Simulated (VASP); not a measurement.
Wanted: the native input for a VASP 6.6.1 run.

```yaml
Task: relaxation of cell and atoms
Functional: PBE
Potentials_or_basis: VASP PAW PBE potentials, release 64 (Eu, Be)
Cutoff: 600 eV
k_mesh: 6 × 6 × 6
Occupations: gaussian, width 0.1 eV
Spin: collinear spin, typed start
Starting_moments: "[7.0, 0.0, 0.0] μB"
Dipole_correction: no
Further_INCAR_settings: ALGO = Normal; EDIFF = 1e-06; IBRION = 2; EDIFFG = -0.04; NSW = 90; ISIF = 3
```

The structure of EuBe2 lies in POSCAR:

```
EuBe2
1.0
    0.0000000000      2.6325542800      2.6325542800
    2.6325542800      0.0000000000      2.6325542800
    2.6325542800      2.6325542800      0.0000000000
Eu Be
1 2
Direct
    0.0000000000      0.0000000000      0.0000000000
    0.2500000000      0.2500000000      0.2500000000
    0.7500000000      0.7500000000      0.7500000000
```

The cell was built by a generator and needn't be a form met in nature.

The cell isn't the ideal one: species swapped into the CeO2 type (Fm-3m, No. 225).

These files were run (other wordings do the same):

INCAR

```
PREC = Accurate
ENCUT = 600
EDIFF = 1E-6
ISMEAR = 0
SIGMA = 0.1
LREAL = False
LASPH = True
NELM = 150
ALGO = Normal
ISIF = 3
LWAVE = False
LCHARG = False
ISPIN = 2
MAGMOM = 7 0 0
LORBIT = 11
LMAXMIX = 6
GGA = PE
IBRION = 2
NSW = 90
EDIFFG = -0.04
```

KPOINTS

```
regular mesh
0
Gamma
  6 6 6
```

Potentials or basis: VASP PAW PBE potentials, release 64 (Eu, Be).

The run is started by

```bash
$ cat potpaw_PBE.64/Eu/POTCAR potpaw_PBE.64/Be/POTCAR > POTCAR
$ mpirun -np 1 vasp_std > vasp.out
```

Results of the run:

```yaml
Relaxed_volume: 21.30 Å³/atom
Relaxed_cell: a = 4.487 Å, b = 4.487 Å, c = 4.487 Å, α = 60.00°, β = 60.00°, γ = 60.00°
Space_group_after_relaxing_to_0.05_Å: Fm-3m (No. 225)
Energy_gained_by_relaxing: -637.1 meV/atom
Ionic_steps: 6
Pressure_after_relaxing: -0.1 GPa
Band_gap_on_the_k_mesh: none (metal or under the smearing width)
Net_moment: -0.91 μB per cell
Site_moments: Eu -1.09; Be +0.04 μB
Valence_electrons_inside_the_program's_atomic_spheres: Eu 14.61; Be 0.87
```

Caveat: the volume moved by over 15 % at a fixed basis, so the end points are rough; spin-orbit coupling is left out, which moves the levels of the heavy elements; the moment fell far below its start of 7 μB, so a state of higher moment may lie lower in energy; without U or exact exchange the f levels are misplaced, which can close gaps and shift moments and volumes.

Run time: 13 min on 1 thread of Intel(R) Xeon(R) Platinum 8259CL CPU @ 2.50GHz (Skylake/Cascade Lake), with other jobs on the host, peak memory 0.22 GiB.
